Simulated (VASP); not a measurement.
Set up this calculation in VASP 6.6.1, as the native input.

```
Task                   : single point
Functional             : PBE
Potentials or basis    : VASP PAW PBE potentials, release 64 (Br, H, Ca_sv, Ba_sv)
Cutoff                 : 520 eV
k mesh                 : 4 × 4 × 2
Occupations            : fermi-dirac, width 0.05 eV
Spin                   : no spin polarisation
Dipole correction      : no
Further INCAR settings : ALGO = Normal; EDIFF = 1e-06; NBANDS = 24
```

The structure of BaCaH3Br (a cell with a defect) lies in POSCAR:

```
BaCaH3Br
1.0
    2.1228270000      3.7474750000     -0.0285880000
   -2.1529550000      3.7648700000     -0.0097160000
   -0.0320020000     -0.0375020000      7.2332410000
Br H Ca Ba
1 3 1 1
Direct
    0.0101264308      0.9505243944      0.5150744721
    0.3603949199      0.3312715636      0.1170957258
    0.6530257573      0.7448762449      0.8235008232
    1.0143349708     -0.0183221928     -0.0160452569
    0.3047737324      0.3356986601      0.7945378178
    0.6826802113      0.6787685958      0.1654191223
```

The cell was built by a generator and needn't be a form met in nature.

One way to write it, as run:

INCAR

```
SYSTEM = BaCaH3Br
ALGO = Normal ; EDIFF = 1E-6
ENCUT = 520 ; GGA = PE
ISIF = 2 ; ISMEAR = -1
LASPH = .TRUE. ; LCHARG = .TRUE.
LELF = .TRUE. ; LREAL = .FALSE.
LVHAR = .TRUE. ; LWAVE = .FALSE.
NBANDS = 24 ; NELM = 80
PREC = Accurate ; SIGMA = 0.05
```

KPOINTS

```
k-points
0
G
  4 4 2
  0 0 0
```

Potentials or basis: VASP PAW PBE potentials, release 64 (Br, H, Ca_sv, Ba_sv).

Launch:

```console
$ cat potpaw_PBE.64/Br/POTCAR potpaw_PBE.64/H/POTCAR potpaw_PBE.64/Ca_sv/POTCAR potpaw_PBE.64/Ba_sv/POTCAR > POTCAR
$ mpirun -np 1 vasp_std > vasp.out
```

It gave:

| Item | Value |
| --- | --- |
| Pressure | 0.2 GPa |
| Largest force | 0.951 eV/Å |
| Band gap on the k mesh | 2.09 eV, indirect (least direct gap 2.23 eV) |

Caveat: the k mesh is coarse (spacing up to 0.43 Å⁻¹), so the values aren't converged; spin-orbit coupling is left out, which moves the levels of the heavy elements.

Run time: 40 s on 1 thread of Intel(R) Xeon(R) Platinum 8488C (Sapphire Rapids), with other jobs on the host, peak memory 0.26 GiB.
